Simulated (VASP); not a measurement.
# SbAs in VASP: notebook, part 2 of 3

VASP 6.6.1.

**3. Single point, PBE+D3(BJ)**

File INCAR:

```
ALGO     = Normal         # electronic algorithm
EDIFF    = 1E-6           # SCF threshold, eV
ENCUT    = 400            # plane-wave cutoff, eV
GGA      = PE             # functional
GGA_COMPAT= F            
ISIF     = 2              # what is computed and relaxed
ISMEAR   = -1             # smearing method
ISYM     = -1           
IVDW     = 12             # dispersion correction
LASPH    = T              # aspherical terms in the spheres
LCHARG   = F              # write CHGCAR
LREAL    = Auto         
LWAVE    = F              # write WAVECAR
NBANDS   = 78             # bands
NELM     = 120            # most SCF steps
PREC     = Accurate       # precision mode
SIGMA    = 0.05           # smearing width, eV
```

File KPOINTS:

```
explicit points
1
Reciprocal
  0.25000000   0.25000000   0.25000000 1
```

File POSCAR:

```
SbAs
1.0
    8.8341740000     -0.2876190000      0.0060490000
   -0.2876190000      8.6955500000      0.0256770000
    0.0060490000      0.0256770000      9.0710170000
Sb As
12 12
Direct
    0.9455639690      0.1139976610      0.0180629323
    0.6053918447      0.6483918659      0.5561127519
    0.7818665524      0.9674585296      0.7457903625
    0.7227962057      0.8231433207      0.1000514005
    0.1289196449      0.2260230082      0.3474849151
    0.1323270262      0.8657404483      0.1490209903
    0.2907018210      0.8507255592      0.6983576885
    0.2864497670      0.5527474601      0.5049740695
    0.9579964734      0.4529137594      0.1529285650
    0.4415300685      0.2592363222      0.5851943364
    0.3005554280      0.1917990257      0.9352117978
    0.0345226233      0.9439216751      0.5371048357
    0.2926058328      0.4403787835      0.1427451212
    0.8937406948      0.4694467230      0.5951377645
    0.7169977076      0.2804813032      0.7143734779
    0.1285530889      0.3203586165      0.7119968504
    0.0074574267      0.6781064456      0.9439730022
    0.5336176511      0.6802856737      0.8756663615
    0.5808214583      0.5028833407      0.0912510775
    0.3813615981      0.0284094853      0.3978167689
    0.7149836455      0.4016203470      0.3904300541
    0.6166432736      0.2350671500     -0.0000325095
    0.2518765207      0.5550198339      0.8803503681
    0.4501757595      0.8073163271      0.2677343043
```

Potentials or basis: VASP PAW PBE potentials, release 64 (Sb, As).

Started as:

```
$ cat potpaw_PBE.64/Sb/POTCAR potpaw_PBE.64/As/POTCAR > POTCAR
$ mpirun -np 1 vasp_std > vasp.out
```

OUTCAR:

```text
EDIFF = 1E-6
   ENCUT = 400
   GGA = PE
   ISIF = 2
   ISMEAR = -1
   ISYM = -1
   IVDW = 12
   LASPH = T
   LREAL = Auto
   NELM = 120
   PREC = Accurate
 IVDW          = 12

 ion  position               nearest neighbor table
   1  0.946  0.114  0.018-   6 3.04   3 3.10  22 3.16   4 3.19   9 3.19  11 3.25   5 3.51
   2  0.605  0.648  0.556-  21 2.85   8 2.92  18 2.98  14 3.09  24 3.29   3 3.55  10 3.60   7 3.63

   3  0.782  0.967  0.746-  15 2.83  12 2.94   1 3.10   4 3.47   2 3.55
   4  0.723  0.823  0.100-  24 2.84  18 2.87  19 2.98   1 3.19  17 3.22   3 3.47   6 3.64
   5  0.129  0.226  0.347-  13 2.94  20 2.94  12 3.06   9 3.11   8 3.40  10 3.51   1 3.51   6 3.63

   6  0.132  0.866  0.149-  17 2.67   1 3.04  24 3.08   5 3.63   4 3.64  11 3.66  12 3.70
   7  0.291  0.851  0.698-  12 2.86  23 3.05  18 3.13   8 3.14  20 3.20   2 3.63  11 3.67
   8  0.286  0.553  0.505-   2 2.92  16 3.02  10 3.06   7 3.14  24 3.34   5 3.40
   9  0.958  0.453  0.153-  17 2.73  13 2.97  21 3.05   5 3.11   1 3.19
  10  0.442  0.259  0.585-  20 2.67  15 2.70   8 3.06  16 3.07  21 3.17  11 3.44   5 3.51   2 3.60

  11  0.301  0.192  0.935-  16 2.80  22 2.86  13 2.88   1 3.25  23 3.25  10 3.44   6 3.66   7 3.67

  12  0.035  0.944  0.537-   7 2.86   3 2.94   5 3.06  20 3.35   6 3.70
  13  0.293  0.440  0.143-  23 2.61  19 2.61  11 2.88   5 2.94   9 2.97
  14  0.894  0.469  0.595-  15 2.44  21 2.49  16 2.73   2 3.09
  15  0.717  0.280  0.714-  14 2.44  10 2.70  22 2.76   3 2.83
  16  0.129  0.320  0.712-  23 2.73  14 2.73  11 2.80   8 3.02  10 3.07
  17  0.007  0.678  0.944-  23 2.54   6 2.67   9 2.73   4 3.22
  18  0.534  0.680  0.876-  19 2.54  23 2.65   4 2.87   2 2.98   7 3.13
  19  0.581  0.503  0.091-  22 2.52  18 2.54  13 2.61   4 2.98
  20  0.381  0.028  0.398-  24 2.37  10 2.67   5 2.94   7 3.20  12 3.35
  21  0.715  0.402  0.390-  14 2.49   2 2.85   9 3.05  10 3.17
  22  0.617  0.235  1.000-  19 2.52  15 2.76  11 2.86   1 3.16
  23  0.252  0.555  0.880-  17 2.54  13 2.61  18 2.65  16 2.73   7 3.05  11 3.25
  24  0.450  0.807  0.268-  20 2.37   4 2.84   6 3.08   2 3.29   8 3.34

IMPORTANT INFORMATION: All symmetrisations will be switched off!
NOSYMM: (Re-)initialisation of all symmetry stuff for point group C_1.

----------------------------------------------------------------------------------------

                                     Primitive cell

  volume of cell :     696.0608

  direct lattice vectors                    reciprocal lattice vectors
     8.834174000 -0.287619000  0.006049000     0.113318874  0.003748455 -0.000086177
    -0.287619000  8.695550000  0.025677000     0.003748455  0.115126307 -0.000328384
     0.006049000  0.025677000  9.071017000    -0.000086177 -0.000328384  0.110242209

  length of vectors
     8.838856914  8.700343315  9.071055358     0.113380887  0.115187783  0.110242732

  position of ions in fractional coordinates (direct lattice)
     0.945563969  0.113997661  0.018062932
     0.605391845  0.648391866  0.556112752
     0.781866552  0.967458530  0.745790363
     0.722796206  0.823143321  0.100051400
     0.128919645  0.226023008  0.347484915
     0.132327026  0.865740448  0.149020990
[... 16 lines left out ...]
     0.251876521  0.555019834  0.880350368
     0.450175759  0.807316327  0.267734304

  ion indices of the primitive-cell ions
   primitive index   ion index
                 1           1
                 2           2
                 3           3
                 4           4
                 5           5
                 6           6
[... 16 lines left out ...]
                23          23
                24          24

----------------------------------------------------------------------------------------

 KPOINTS: explicit points

Read explicit list of k-points.

 Found      1 k-points:

 Following reciprocal coordinates:
            Coordinates               Weight
  0.250000  0.250000  0.250000      1.000000
   k-points           NKPTS =      1   k-points in BZ     NKDIM =      1   number of bands    NBANDS=     78
   number of dos      NEDOS =    301   number of ions     NIONS =     24
   total plane-waves  NPLWV = 216000
   dimension x,y,z NGX =    60 NGY =   60 NGZ =   60
   dimension x,y,z NGXF=   120 NGYF=  120 NGZF=  120
   ions per type =              12  12
   NGX,Y,Z   is equivalent  to a cutoff of  11.29, 11.46, 11.00 a.u.
   NGXF,Y,Z  is equivalent  to a cutoff of  22.57, 22.93, 21.99 a.u.
 SYSTEM =  unknown system
   PREC   = accura    normal or accurate (medium, high low for compatibility)
   ISTART =      0    job   : 0-new  1-cont  2-samecut
   ICHARG =      2    charge: 1-file 2-atom 10-const
   ISPIN  =      1    spin polarized calculation?
   LNONCOLLINEAR =      F non collinear calculations
   LSORBIT =      F    spin-orbit coupling
   LASPH  =      T    aspherical Exc in radial PAW
   ENCUT  =  400.0 eV  29.40 Ry    5.42 a.u.  14.41 14.19 14.79*2*pi/ulx,y,z
   NELM   =    120;   NELMIN=  2; NELMDL= -5     # of ELM steps
   EDIFF  = 0.1E-05   stopping-criterion for ELM
   LREAL  =      T    real-space projection
   EDIFFG = 0.1E-04   stopping-criterion for IOM
   NSW    =      0    number of steps for IOM
   IBRION =     -1    ionic relax: 0-MD 1-quasi-New 2-CG
   NFREE  =      0    steps in history (QN), initial steepest desc. (CG)
   ISIF   =      2    stress and relaxation
   ISYM   =     -1    0-nonsym 1-usesym 2-fastsym
   POTIM  = 0.5000    time-step for ionic-motion
   TEBEG  =    0.0;   TEEND  =   0.0 temperature during run
   PSTRESS=    0.0 pullay stress
   NELECT =     120.0000    total number of electrons
   NUPDOWN=      -1.0000    fix difference up-down
   EMIN   =  10.00;   EMAX   =-10.00  energy-range for DOS
   EFERMI =   0.00;   METHOD = LEGACY
   ISMEAR =    -1;   SIGMA  =   0.05  broadening in eV -4-tet -1-fermi 0-gaus
   EFERMI_NEDOS =   21; number of points for ismear=-14 and -15
   IALGO  =     38    algorithm
   IMIX   =      4    mixing-type and parameters
     AMIX     =   0.40;   BMIX     =  1.00
     AMIX_MAG =   1.60;   BMIX_MAG =  1.00
  volume/ion in A,a.u.               =      29.00       195.72
  Fermi-wavevector in a.u.,A,eV,Ry     =   0.911142  1.721809 11.295288  0.830180
  Thomas-Fermi vector in A             =   2.035387
   LORBIT       =      0    0 simple, 1 ext, 2 COOP (PROOUT), +10 PAW based schemes
   GGA     = PE    functional components
   LHFCALC =     F    Hartree Fock is set to
   AEXX    =    0.0000 exact exchange contribution
   IVDW    =    12    specifies the selected vdW correction
   LEPSILON=     F    determine dielectric tensor
   LRPA    =     F    only Hartree local field effects (RPA)
 non-spin polarized calculation
  energy-cutoff  :      400.00
  volume of cell :      696.06
 maximum number of plane-waves:     12630
 NGX is ok and might be reduce to    60
   NGX = 29   NGY = 29   NGZ = 29

 number of electron     119.9999990 magnetization

 Free energy of the ion-electron system (eV)
  ---------------------------------------------------
  ext. energy  EPLUGINS =         0.00000000
  ---------------------------------------------------
  free energy    TOTEN  =       -98.51781857 eV

  energy without entropy =      -98.45529866  energy(sigma->0) =      -98.48655861

 E-fermi :   5.1289     XC(G=0):  -9.1399

 val. band max:        5.0082839810   @ k =   0.2500   0.2500   0.2500
 cond. band min:       5.2494117075   @ k =   0.2500   0.2500   0.2500
 fundamental gap:      0.2411277265
 Fermi energy:         5.1289363701

 k-point     1 :       0.2500    0.2500    0.2500
  band No.  band energies     occupation
      1      -8.4965      2.00000
      2      -8.0667      2.00000
      3      -7.5050      2.00000
      4      -7.2705      2.00000
      5      -6.8460      2.00000
      6      -6.5312      2.00000
[... 64 lines left out ...]
     71       6.5007      0.00000
     72       6.7580      0.00000
 [bands above 72 left out]

------------------------ aborting loop because EDIFF is reached ----------------------------------------

 Edisp (eV)   -9.37029

 E8    (eV) :    -4.1600

  FORCE on cell =-STRESS in cart. coord.  units (eV):
  Direction    XX          YY          ZZ          XY          YZ          ZX
  --------------------------------------------------------------------------------------
  -------------------------------------------------------------------------------------
  Total      -9.94820    -7.64090   -10.05119    -4.06290    -3.30574     1.93548
  in kB     -22.89855   -17.58766   -23.13560    -9.35188    -7.60909     4.45505
  external pressure =      -21.21 kB  Pullay stress =        0.00 kB

 VOLUME and BASIS-vectors are now :
 -----------------------------------------------------------------------------
  energy-cutoff  :      400.00
  volume of cell :      696.06
      direct lattice vectors                 reciprocal lattice vectors
     8.834174000 -0.287619000  0.006049000     0.113318874  0.003748455 -0.000086177
    -0.287619000  8.695550000  0.025677000     0.003748455  0.115126307 -0.000328384
     0.006049000  0.025677000  9.071017000    -0.000086177 -0.000328384  0.110242209

 POSITION                                       TOTAL-FORCE (eV/Angst)
 -----------------------------------------------------------------------------------
      8.32060      0.71977      0.17250        -0.556482      0.209166     -0.218309
      5.16501      5.47828      5.06482         0.526716     -0.010991     -0.458695
      6.63340      8.20685      6.79465         0.323336      0.497254     -0.109118
      6.14916      6.95236      0.93308        -0.358205     -0.040163      0.359984
      1.07599      1.93724      3.15862         0.472244     -0.238159      0.329806
      0.92090      7.49386      1.37480         0.134255      0.078040     -0.085357
[... 16 lines left out ...]
      2.07081      4.77636      8.00145        -0.032116     -0.182118     -0.026776
      3.74635      6.89746      2.45208         0.229200     -0.623008      0.171721
 -----------------------------------------------------------------------------------
    total drift:                                0.017813     -0.019512      0.004937

  FREE ENERGIE OF THE ION-ELECTRON SYSTEM (eV)
  ---------------------------------------------------
  free  energy   TOTEN  =      -107.8881067854 eV

  energy  without entropy=     -107.8255868771  energy(sigma->0) =     -107.85684683
```

It took 57 s on 1 thread of AMD EPYC 9R45 (Zen 5), shared host; peak memory 0.45 GiB.

What came out:

```yaml
Free_energy: -107.8881 eV
Pressure: -2.1 GPa
Largest_force: 1.072 eV/Å
Dispersion_energy_per_atom: -0.390 eV
```

Forces in eV/Å, atoms in the order of the input:
```
Sb  -0.556  0.209 -0.218
Sb   0.527 -0.011 -0.459
Sb   0.323  0.497 -0.109
Sb  -0.358 -0.040  0.360
Sb   0.472 -0.238  0.330
Sb   0.134  0.078 -0.085
Sb  -0.004  0.466 -0.298
Sb  -0.397 -0.120 -0.062
Sb  -0.313 -0.185 -0.153
Sb  -0.020  0.511 -0.032
Sb   0.441 -0.619  0.150
Sb  -0.354 -0.198  0.043
As  -0.438  0.052  0.178
As   0.283  0.881  0.096
As  -0.149 -0.643  0.845
As   0.070  0.027 -0.319
As  -0.046  0.281 -0.214
As   0.477  0.055  0.053
As   0.088  0.010 -0.009
As  -0.432 -0.092  0.124
As  -0.254  0.262  0.008
As   0.307 -0.378 -0.371
As  -0.032 -0.182 -0.027
As   0.229 -0.623  0.172
```

Stress tensor (GPa, compression positive):
```
-2.29 -0.94  0.45
-0.94 -1.76 -0.76
 0.45 -0.76 -2.31
```

Caveat: the atoms stand as in a frame of molecular dynamics; spin-orbit coupling is left out, which moves the levels of the heavy elements.

[end of part 2 of 3]
